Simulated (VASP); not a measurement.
Here is the system:

```
InPd
1.0
    3.21102     0.00000     0.00000
    0.00000     3.32106     0.00000
    0.00000     0.00000     3.25327
In Pd
1 1
Direct
  0.50000   0.50000   0.50000
  0.02134   0.00000   0.00000
```

These are PBE GGA, VASP's PBE PAW potentials (set 64) (plane waves; VASP) values and carry that method's errors. Settings: 400 eV cut-off, 10×10×10 Γ-centred mesh, first-order Methfessel-Paxton smearing of 0.10 eV, potentials In_d Pd.

Unless said otherwise, spin-orbit coupling is left out, though it shifts the bands of the heavy elements here.

Predict the energy per atom (σ→0), pressure, largest force, band gap (on the k-mesh) with the smallest direct gap where there is one.

```json
{
 "band gap (on the k-mesh)": "none (metal, semimetal or under 0.01 eV)",
 "energy per atom (σ→0)": "-4.357 eV/atom",
 "pressure": "5.25 GPa",
 "largest_force": "0.01130 Ry/bohr"
}
```

Only differences to runs with the same potentials and settings are physical.

The compound is PdIn in the CsCl type structure. The cell was not relaxed at this level, atoms are displaced from their ideal sites. The electron count is odd and the run is not spin-polarised, which forces a metal.
